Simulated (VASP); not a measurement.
Level of theory: r2SCAN meta-GGA, VASP's PBE PAW potentials (set 64) (plane waves; VASP).

A VASP calculation is set up with these files.

KPOINTS:
```
Automatic mesh
0
G
 13 13 6
```

### INCAR
```
NEDOS = 601
EDIFF = 1E-7   ! SCF stop (eV)
LEFG = .True.
LCHARG = .False.
LWAVE = .False.
METAGGA = R2SCAN
LREAL = .False.   ! projection in real space or not
LASPH = .True.
ISIF = 2   ! forces and stress, cell fixed
ALGO = Normal   ! blocked Davidson
LORBIT = 11   ! lm-projected
LMAXMIX = 4
ENCUT = 520   ! plane-wave cut-off (eV)
PREC = Accurate
ISMEAR = -5   ! tetrahedra, Bloechl
SYSTEM = NbN
LMIXTAU = .True.
NELM = 100
```

### POSCAR
```
NbN
1
    2.9255120283     0.0000000000     0.0000000000
   -1.4627560142     2.5335679663     0.0000000000
    0.0000000000     0.0000000000     5.8481166313
Nb N
2 2
Direct
  0.0000000000   0.0000000000   0.0000000000
  0.0000000000   0.0000000000   0.5000000000
  0.3333330000   0.6666670000   0.2500000000
  0.6666670000   0.3333330000   0.7500000000
```

### KPOINTS_OPT
```
k-points along high-symmetry lines
6
Line-mode
Reciprocal
  0.000000   0.000000   0.000000 ! GAMMA
  0.500000   0.000000   0.000000 ! M

  0.500000   0.000000   0.000000 ! M
  0.333333   0.333333   0.000000 ! K

  0.333333   0.333333   0.000000 ! K
  0.000000   0.000000   0.000000 ! GAMMA

  0.000000   0.000000   0.000000 ! GAMMA
  0.000000   0.000000   0.500000 ! A

  0.000000   0.000000   0.500000 ! A
  0.500000   0.000000   0.500000 ! L

  0.500000   0.000000   0.500000 ! L
  0.333333   0.333333   0.500000 ! H

  0.333333   0.333333   0.500000 ! H
  0.000000   0.000000   0.500000 ! A

  0.500000   0.000000   0.500000 ! L
  0.500000   0.000000   0.000000 ! M

  0.333333   0.333333   0.500000 ! H
  0.333333   0.333333   0.000000 ! K
```

POTCAR, in this order: Nb_sv N (PBE.64 set). Program: vasp_std.

Output of the run:

### OUTCAR
```
 ion  position               nearest neighbor table
   1  0.000  0.000  0.000-   3 2.23   4 2.23   4 2.23   3 2.23   4 2.23   3 2.23   2 2.92   2 2.92
  LATTYP: Found a hexagonal cell.
 ALAT       =     2.9255120283
 C/A-ratio  =     1.9990061824
 Subroutine PRICEL returns:
 Original cell was already a primitive cell.
 Subroutine GETGRP returns: Found 24 space group operations
The static configuration has the point symmetry D_3d.
 The point group associated with its full space group is D_6h.
The dynamic configuration has the point symmetry D_3d.
 Subroutine INISYM returns: Found 24 space group operations
 Subroutine IBZKPT returns following result:
 Found     84 irreducible k-points:

 Following reciprocal coordinates:
            Coordinates               Weight
  0.000000  0.000000  0.000000      1.000000
  0.076923  0.000000  0.000000      6.000000
  0.153846  0.000000  0.000000      6.000000
  0.230769  0.000000  0.000000      6.000000
  0.307692  0.000000  0.000000      6.000000
  0.384615 -0.000000  0.000000      6.000000
  0.461538  0.000000  0.000000      6.000000
  0.076923  0.076923  0.000000      6.000000
  0.153846  0.076923  0.000000     12.000000
  0.230769  0.076923  0.000000     12.000000
  0.307692  0.076923  0.000000     12.000000
  0.384615  0.076923  0.000000     12.000000
  0.461538  0.076923  0.000000      6.000000
  0.153846  0.153846  0.000000      6.000000
  0.230769  0.153846  0.000000     12.000000
  0.307692  0.153846  0.000000     12.000000
  0.384615  0.153846  0.000000     12.000000
  0.230769  0.230769  0.000000      6.000000
  0.307692  0.230769  0.000000     12.000000
  0.384615  0.230769  0.000000      6.000000
  0.307692  0.307692  0.000000      6.000000
  0.000000  0.000000  0.166667      2.000000
  0.076923  0.000000  0.166667     12.000000
  0.153846  0.000000  0.166667     12.000000
  0.230769  0.000000  0.166667     12.000000
  0.307692  0.000000  0.166667     12.000000
  0.384615 -0.000000  0.166667     12.000000
  0.461538  0.000000  0.166667     12.000000
  0.076923  0.076923  0.166667     12.000000
  0.153846  0.076923  0.166667     24.000000
  0.230769  0.076923  0.166667     24.000000
  0.307692  0.076923  0.166667     24.000000
  0.384615  0.076923  0.166667     24.000000
  0.461538  0.076923  0.166667     12.000000
  0.153846  0.153846  0.166667     12.000000
  0.230769  0.153846  0.166667     24.000000
  0.307692  0.153846  0.166667     24.000000
  0.384615  0.153846  0.166667     24.000000
  0.230769  0.230769  0.166667     12.000000
  0.307692  0.230769  0.166667     24.000000
   k-points           NKPTS =     84   k-points in BZ     NKDIM =     84   number of bands    NBANDS=     22
   number of dos      NEDOS =    601   number of ions     NIONS =      4
   total plane-waves  NPLWV =  27648
   dimension x,y,z NGX =    24 NGY =   24 NGZ =   48
   dimension x,y,z NGXF=    48 NGYF=   48 NGZF=   96
   ions per type =               2   2
   PREC   = accura    normal or accurate (medium, high low for compatibility)
   ISTART =      0    job   : 0-new  1-cont  2-samecut
   ICHARG =      2    charge: 1-file 2-atom 10-const
   ISPIN  =      1    spin polarized calculation?
   LNONCOLLINEAR =      F non collinear calculations
   LSORBIT =      F    spin-orbit coupling
   INIWAV =      1    electr: 0-lowe 1-rand  2-diag
   ENCUT  =  520.0 eV  38.22 Ry    6.18 a.u.   5.44  5.44 10.87*2*pi/ulx,y,z
   NELM   =    100;   NELMIN=  2; NELMDL= -5     # of ELM steps
   EDIFF  = 0.1E-06   stopping-criterion for ELM
   LREAL  =      F    real-space projection
   NLSPLINE    = F    spline interpolate recip. space projectors
...
```

File OSZICAR:
```
       N       E                     dE             d eps       ncg     rms          rms(c)
DAV:   1     0.395328010009E+03    0.39533E+03   -0.20954E+04  3696   0.178E+03
DAV:   2    -0.518451129239E+02   -0.44717E+03   -0.43818E+03  4278   0.684E+02
DAV:   3    -0.917624880164E+02   -0.39917E+02   -0.39330E+02  6898   0.157E+02
DAV:   4    -0.937803437139E+02   -0.20179E+01   -0.20024E+01  5608   0.284E+01
DAV:   5    -0.938788794606E+02   -0.98536E-01   -0.98469E-01  6372   0.657E+00    0.194E+01
DAV:   6    -0.759039446659E+02    0.17975E+02   -0.34010E+01  5560   0.503E+01    0.526E+00
DAV:   7    -0.721195281335E+02    0.37844E+01   -0.25816E+00  4590   0.127E+01    0.233E+00
DAV:   8    -0.720781905477E+02    0.41338E-01   -0.11102E+00  4556   0.919E+00    0.135E+00
DAV:   9    -0.725593919096E+02   -0.48120E+00   -0.37202E-01  4640   0.589E+00    0.322E-01
DAV:  10    -0.725788665176E+02   -0.19475E-01   -0.10286E-01  5446   0.251E+00    0.315E-01
DAV:  11    -0.725964411357E+02   -0.17575E-01   -0.21706E-02  5830   0.116E+00    0.235E-01
DAV:  12    -0.725947753221E+02    0.16658E-02   -0.22876E-02  4364   0.126E+00    0.129E-01
DAV:  13    -0.726048625064E+02   -0.10087E-01   -0.55909E-03  4606   0.610E-01    0.353E-02
DAV:  14    -0.726050796230E+02   -0.21712E-03   -0.48153E-04  6768   0.171E-01    0.315E-02
DAV:  15    -0.726056997882E+02   -0.62017E-03   -0.61312E-04  5456   0.193E-01    0.474E-02
DAV:  16    -0.726057689175E+02   -0.69129E-04   -0.11158E-04  6102   0.802E-02    0.676E-02
DAV:  17    -0.726058940337E+02   -0.12512E-03   -0.97520E-05  4406   0.820E-02    0.709E-02
DAV:  18    -0.726058774332E+02    0.16600E-04   -0.10150E-05  5238   0.275E-02    0.681E-02
DAV:  19    -0.726058914514E+02   -0.14018E-04   -0.70810E-06  5192   0.182E-02    0.592E-02
DAV:  20    -0.726058816757E+02    0.97756E-05   -0.73284E-06  5546   0.194E-02    0.494E-02
DAV:  21    -0.726058855302E+02   -0.38545E-05   -0.11542E-05  6388   0.215E-02    0.378E-02
DAV:  22    -0.726058791857E+02    0.63445E-05   -0.72882E-06  5772   0.169E-02    0.271E-02
DAV:  23    -0.726058798993E+02   -0.71361E-06   -0.15985E-05  5500   0.258E-02    0.113E-02
DAV:  24    -0.726058807957E+02   -0.89639E-06   -0.47677E-06  6502   0.137E-02    0.354E-03
DAV:  25    -0.726058794156E+02    0.13801E-05   -0.16228E-07  3126   0.328E-03    0.415E-03
DAV:  26    -0.726058791715E+02    0.24412E-06   -0.14761E-08  2688   0.138E-03    0.414E-03
DAV:  27    -0.726058790164E+02    0.15505E-06   -0.12117E-08  2628   0.106E-03    0.440E-03
DAV:  28    -0.726058793887E+02   -0.37228E-06   -0.45487E-08  2634   0.223E-03    0.334E-03
DAV:  29    -0.726058786609E+02    0.72775E-06   -0.18294E-07  3006   0.307E-03    0.234E-03
DAV:  30    -0.726058787921E+02   -0.13120E-06   -0.42459E-08  2574   0.227E-03    0.207E-03
DAV:  31    -0.726058785152E+02    0.27698E-06   -0.31773E-08  2568   0.155E-03    0.166E-03
DAV:  32    -0.726058786315E+02   -0.11636E-06   -0.25079E-08  2484   0.170E-03    0.125E-03
DAV:  33    -0.726058791703E+02   -0.53878E-06   -0.39224E-08  2520   0.158E-03    0.104E-03
DAV:  34    -0.726058792476E+02   -0.77318E-07   -0.38111E-08  2496   0.187E-03
   1 F= -.72605879E+02 E0= -.72605879E+02  d E =0.000000E+00
       N       E                     dE             ncg
```

OUTCAR:
```
------------------------ aborting loop because EDIFF is reached ----------------------------------------
  FORCE on cell =-STRESS in cart. coord.  units (eV):
  Direction    XX          YY          ZZ          XY          YZ          ZX
  --------------------------------------------------------------------------------------
  Total       -0.0497500     -0.0497500      0.1341271      0.0000000     -0.0000000      0.0000000
  in kB       -1.8388797     -1.8388800      4.9576589      0.0000000     -0.0000000      0.0000000
  external PRESSURE =       0.4266331 kB  Pullay stress =       0.0000000 kB
  volume of cell :       43.35
      direct lattice vectors                 reciprocal lattice vectors
     2.925512028  0.000000000  0.000000000     0.341820505  0.197350143  0.000000000
    -1.462756014  2.533567966  0.000000000     0.000000000  0.394700286  0.000000000
     0.000000000  0.000000000  5.848116631     0.000000000  0.000000000  0.170995222
 POSITION                                       TOTAL-FORCE (eV/Angst)
 -----------------------------------------------------------------------------------
      0.00000      0.00000      0.00000         0.000000      0.000000      0.000000
      0.00000      0.00000      2.92406         0.000000      0.000000      0.000000
     -0.00000      1.68905      1.46203        -0.000000     -0.000000      0.000000
      1.46276      0.84452      4.38609        -0.000000     -0.000000     -0.000000
 -----------------------------------------------------------------------------------
    total drift:                                0.000000     -0.000000      0.000000
  FREE ENERGIE OF THE ION-ELECTRON SYSTEM (eV)
  ---------------------------------------------------
  free  energy   TOTEN  =       -72.6058792476 eV

  energy  without entropy=      -72.6058792476  energy(sigma->0) =      -72.60587925

 total charge

# of ion       s       p       d       tot
------------------------------------------
    1        2.161   6.061   2.439  10.661
    2        2.161   6.061   2.439  10.661
    3        1.253   2.494   0.000   3.747
    4        1.253   2.494   0.000   3.747
--------------------------------------------------
tot          6.829  17.109   4.878  28.816

 Electric field gradients after diagonalization (V/A^2)
 (convention: |V_zz| > |V_xx| > |V_yy|)
----------------------------------------------------------------------
 ion       V_xx      V_yy      V_zz     asymmetry (V_yy - V_xx)/ V_zz
----------------------------------------------------------------------
   1      29.288    29.286   -58.574       0.000
   2      29.288    29.286   -58.574       0.000
   3      -3.873    -3.871     7.744       0.000
   4      -3.873    -3.871     7.744       0.000
```
(Selected blocks of OUTCAR.)

For a metal the tetrahedron method with Blöchl corrections gives inexact stress and forces.

The structure was generated: NbN was put into the NiAs type type (P6_3/mmc), which need not be its known phase. It was relaxed first, which changed the volume by -31 %.
